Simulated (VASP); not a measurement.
Method: optB88-vdW, VASP's PBE PAW potentials (set 64) (plane waves; VASP).

VASP input:

**KPOINTS**
```
Automatic mesh
0
Gamma
9 9 5
0 0 0
```

INCAR:
```
SYSTEM = ZrSe2
PREC = Normal; ENCUT = 400; LREAL = .FALSE.
LASPH = .TRUE.
EDIFF = 1E-5; NELM = 100; NELMIN = 4
ALGO = Fast; LMAXMIX = 4
ISMEAR = 0; SIGMA = 0.05
GGA = BO; LUSE_VDW = .TRUE.; AGGAC = 0.0
PARAM1 = 0.1833333333; PARAM2 = 0.22
IBRION = 2; NSW = 20; ISIF = 2
EDIFFG = -0.03
LWAVE = .FALSE.; LCHARG = .FALSE.
```

### POSCAR
```
ZrSe2
1
    3.8005451472     0.0000000000     0.0000000000
   -1.9002725736     3.2913688789     0.0000000000
    0.0000000000     0.0000000000     6.1855766358
Zr Se
1 2
Direct
  0.0000000000   0.0000000000   0.0000000000
  0.3333330000   0.6666670000   0.2550000000
  0.6666670000   0.3333330000   0.7450000000
```

POTCAR, in this order: Zr_sv Se (PBE.64 set). Program: vasp_std.

Output

**OUTCAR**
```
 ion  position               nearest neighbor table
   1  0.000  0.000  0.000-   2 2.70   3 2.70   3 2.70   2 2.70   3 2.70   2 2.70
   2  0.333  0.667  0.255-   1 2.70   1 2.70   1 2.70
   3  0.667  0.333  0.745-   1 2.70   1 2.70   1 2.70
  LATTYP: Found a hexagonal cell.
 ALAT       =     3.8005451472
 C/A-ratio  =     1.6275498373
 Subroutine PRICEL returns:
 Original cell was already a primitive cell.
 Subroutine GETGRP returns: Found 12 space group operations
The static configuration has the point symmetry D_3d.
The dynamic configuration has the point symmetry D_3d.
 Subroutine INISYM returns: Found 12 space group operations
 Subroutine IBZKPT returns following result:
 Found     50 irreducible k-points:

 Following reciprocal coordinates:
            Coordinates               Weight
  0.000000  0.000000  0.000000      1.000000
  0.111111  0.000000  0.000000      6.000000
  0.222222  0.000000  0.000000      6.000000
  0.333333  0.000000  0.000000      6.000000
  0.444444  0.000000  0.000000      6.000000
  0.111111  0.111111  0.000000      6.000000
  0.222222  0.111111  0.000000     12.000000
  0.333333  0.111111  0.000000     12.000000
  0.444444  0.111111  0.000000      6.000000
  0.222222  0.222222  0.000000      6.000000
  0.333333  0.222222  0.000000     12.000000
  0.333333  0.333333  0.000000      2.000000
  0.000000  0.000000  0.200000      2.000000
  0.111111  0.000000  0.200000      6.000000
  0.000000  0.111111  0.200000      6.000000
  0.222222  0.000000  0.200000      6.000000
  0.000000  0.222222  0.200000      6.000000
  0.333333  0.000000  0.200000      6.000000
  0.000000  0.333333  0.200000      6.000000
  0.444444  0.000000  0.200000      6.000000
  0.000000  0.444444  0.200000      6.000000
  0.111111  0.111111  0.200000     12.000000
...
```

### OSZICAR
```
       N       E                     dE             d eps       ncg     rms          rms(c)
DAV:   1     0.154678381357E+03    0.15468E+03   -0.10264E+04  1608   0.112E+03
DAV:   2    -0.732292514933E+01   -0.16200E+03   -0.15983E+03  2160   0.276E+02
DAV:   3    -0.153028860202E+02   -0.79800E+01   -0.79696E+01  2768   0.581E+01
DAV:   4    -0.154624309583E+02   -0.15954E+00   -0.15952E+00  2192   0.722E+00
DAV:   5    -0.154658982287E+02   -0.34673E-02   -0.34671E-02  2504   0.846E-01    0.130E+01
RMM:   6    -0.136431597984E+02    0.18227E+01   -0.49252E+00  1786   0.116E+01    0.524E+00
RMM:   7    -0.136967403966E+02   -0.53581E-01   -0.15917E+00  2051   0.564E+00    0.224E+00
RMM:   8    -0.137162023163E+02   -0.19462E-01   -0.39038E-01  1895   0.366E+00    0.126E+00
RMM:   9    -0.136918296409E+02    0.24373E-01   -0.26948E-01  1987   0.284E+00    0.649E-01
RMM:  10    -0.136896108725E+02    0.22188E-02   -0.63166E-02  2156   0.141E+00    0.291E-01
RMM:  11    -0.136917914478E+02   -0.21806E-02   -0.25535E-02  2271   0.698E-01    0.204E-01
RMM:  12    -0.136921108003E+02   -0.31935E-03   -0.63688E-03  2215   0.488E-01    0.540E-02
RMM:  13    -0.136924044887E+02   -0.29369E-03   -0.30008E-03  2199   0.231E-01    0.587E-02
RMM:  14    -0.136925240842E+02   -0.11960E-03   -0.10955E-03  2062   0.125E-01    0.846E-02
RMM:  15    -0.136925571614E+02   -0.33077E-04   -0.44464E-04  2000   0.873E-02    0.837E-02
RMM:  16    -0.136925687094E+02   -0.11548E-04   -0.14183E-04  1708   0.565E-02    0.760E-02
RMM:  17    -0.136925699334E+02   -0.12240E-05   -0.51500E-05  1585   0.454E-02
   1 F= -.13692570E+02 E0= -.13692570E+02  d E =-.136926E+02
       N       E                     dE             d eps       ncg     rms          rms(c)
DAV:   1    -0.136932478124E+02   -0.67910E-03   -0.51039E-02  1944   0.109E+00    0.942E-02
RMM:   2    -0.136933755893E+02   -0.12778E-03   -0.16053E-03  1429   0.214E-01    0.399E-02
RMM:   3    -0.136933885972E+02   -0.13008E-04   -0.17093E-04  1513   0.832E-02    0.258E-02
RMM:   4    -0.136933885898E+02    0.73460E-08   -0.35950E-05  1427   0.410E-02
   2 F= -.13693389E+02 E0= -.13693389E+02  d E =-.818656E-03
       N       E                     dE             d eps       ncg     rms          rms(c)
DAV:   1    -0.136935120776E+02   -0.12348E-03   -0.43718E-02  1800   0.101E+00    0.999E-02
RMM:   2    -0.136936283646E+02   -0.11629E-03   -0.14368E-03  1436   0.202E-01    0.381E-02
RMM:   3    -0.136936419622E+02   -0.13598E-04   -0.16595E-04  1562   0.736E-02    0.247E-02
RMM:   4    -0.136936421467E+02   -0.18452E-06   -0.32352E-05  1355   0.307E-02
   3 F= -.13693642E+02 E0= -.13693642E+02  d E =-.107221E-02
```

File OUTCAR:
```
------------------------ aborting loop because EDIFF is reached ----------------------------------------
  FORCE on cell =-STRESS in cart. coord.  units (eV):
  Direction    XX          YY          ZZ          XY          YZ          ZX
  --------------------------------------------------------------------------------------
  Total       -0.1171433     -0.1171434      0.0087663      0.0000000      0.0000000      0.0000000
  in kB       -2.4256354     -2.4256357      0.1815198      0.0000000      0.0000000      0.0000000
  external PRESSURE =      -1.5565838 kB  Pullay stress =       0.0000000 kB
  volume of cell :       77.38
      direct lattice vectors                 reciprocal lattice vectors
     3.800545147  0.000000000  0.000000000     0.263120148  0.151912477  0.000000000
    -1.900272574  3.291368879  0.000000000     0.000000000  0.303824955  0.000000000
     0.000000000  0.000000000  6.185576636     0.000000000  0.000000000  0.161666415
  FREE ENERGIE OF THE ION-ELECTRON SYSTEM (eV)
  ---------------------------------------------------
  free  energy   TOTEN  =       -13.6936421467 eV

  energy  without entropy=      -13.6936421259  energy(sigma->0) =      -13.69364214

 reached required accuracy - stopping structural energy minimisation
```
(Selected blocks of OUTCAR.)

File CONTCAR:
```
ZrSe2
   1.00000000000000
     3.8005451471999998    0.0000000000000000    0.0000000000000000
    -1.9002725735999999    3.2913688789000002    0.0000000000000000
     0.0000000000000000    0.0000000000000000    6.1855766358000004
  Zr              Se
     1     2
Direct
     0.0000000000000000    0.0000000000000000    0.0000000000000000
     0.3333330000000032    0.6666669999999968    0.2566188401556956
     0.6666669999999968    0.3333330000000032    0.7433811598443044
```

The compound is ZrSe2 in the 1T layered structure. This run relaxes the ions in a fixed cell. Symmetry was kept, so distortions that lower it aren't found.
